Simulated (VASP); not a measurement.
Method: LDA (Ceperley-Alder, Perdew-Zunger), VASP's LDA PAW potentials (set 64) (plane waves; VASP).

VASP ran on this input.

INCAR:
```
SYSTEM  =  Pd atom
PREC  =  Normal; ENCUT  =  520; LREAL  =  .FALSE.
LASPH  =  .TRUE.; ISYM  =  0
EDIFF  =  1E-6; NELM  =  200; ALGO  =  All
LMAXMIX  =  4
ISMEAR  =  0; SIGMA  =  0.01
ISPIN  =  2; MAGMOM  =  0; NUPDOWN  =  0
LWAVE  =  .FALSE.; LCHARG  =  .FALSE.; LORBIT  =  10
```

File KPOINTS:
```
Regular mesh
0
G
1 1 1
```

### POSCAR
```
Pd atom
1
   12.0000000000     0.0000000000     0.0000000000
    0.0000000000    12.5000000000     0.0000000000
    0.0000000000     0.0000000000    13.0000000000
Pd
1
Direct
  0.0000000000   0.0000000000   0.0000000000
```

POTCAR, in this order: Pd (LDA.64 set). Program: vasp_gam. Read from the step before: WAVECAR.

Output

### OSZICAR
```
       N       E                     dE             d eps       ncg     rms           ort
SDA:   1    -0.143663389164E+01   -0.14366E+01    0.00000E+00     9   0.123E-07   0.000E+00
CGA:   2    -0.143663389523E+01   -0.35858E-08   -0.35748E-08     9   0.651E-09  -0.510E-10
   1 F= -.14366339E+01 E0= -.14366339E+01  d E =-.168204E-12  mag=     0.0000
```

**OUTCAR**
```
------------------------ aborting loop because EDIFF is reached ----------------------------------------
  FORCE on cell =-STRESS in cart. coord.  units (eV):
  Direction    XX          YY          ZZ          XY          YZ          ZX
  --------------------------------------------------------------------------------------
  Total       -0.0103133     -0.0069180     -0.0083830      0.0000000      0.0000001      0.0000000
  in kB       -0.0084737     -0.0056841     -0.0068877      0.0000000      0.0000001      0.0000000
  external PRESSURE =      -0.0070152 kB  Pullay stress =       0.0000000 kB
  volume of cell :     1950.00
      direct lattice vectors                 reciprocal lattice vectors
    12.000000000  0.000000000  0.000000000     0.083333333  0.000000000  0.000000000
     0.000000000 12.500000000  0.000000000     0.000000000  0.080000000  0.000000000
     0.000000000  0.000000000 13.000000000     0.000000000  0.000000000  0.076923077
 POSITION                                       TOTAL-FORCE (eV/Angst)
 -----------------------------------------------------------------------------------
      0.00000      0.00000      0.00000        -0.000008      0.000001     -0.000002
 -----------------------------------------------------------------------------------
    total drift:                               -0.000008      0.000001     -0.000002
  FREE ENERGIE OF THE ION-ELECTRON SYSTEM (eV)
  ---------------------------------------------------
  free  energy   TOTEN  =        -1.4366338952 eV

  energy  without entropy=       -1.4366338952  energy(sigma->0) =       -1.43663390

 total charge

# of ion       s       p       d       tot
------------------------------------------
    1        0.000   0.000   9.170   9.170

 magnetization (x)

# of ion       s       p       d       tot
------------------------------------------
    1       -0.000   0.000   0.000   0.000
```
(Selected blocks of OUTCAR.)

OUTCAR:
```
 val. band max:       -4.1831201887   @ k =   0.0000   0.0000   0.0000

 cond. band min:      -3.5139744418   @ k =   0.0000   0.0000   0.0000


 Fermi energy:        -4.1322530066

 spin component 1

 k-point     1 :       0.0000    0.0000    0.0000
  band No.  band energies     occupation
      1      -4.1832      1.00000
      2      -4.1831      1.00000
      3      -4.1831      1.00000
      4      -4.1831      1.00000
      5      -4.1831      1.00000
      6      -3.5140      0.00000
      7      -0.2328      0.00000
      8      -0.2214      0.00000
      9      -0.2073      0.00000

 Fermi energy:        -4.1322530066

 spin component 2

 k-point     1 :       0.0000    0.0000    0.0000
  band No.  band energies     occupation
      1      -4.1832      1.00000
      2      -4.1831      1.00000
      3      -4.1831      1.00000
      4      -4.1831      1.00000
      5      -4.1831      1.00000
      6      -3.5140      0.00000
      7      -0.2328      0.00000
      8      -0.2214      0.00000
      9      -0.2073      0.00000
```

The atom is in its closed-shell 4d10 singlet, which is palladium's ground state.

The cell is a free atom in a box.
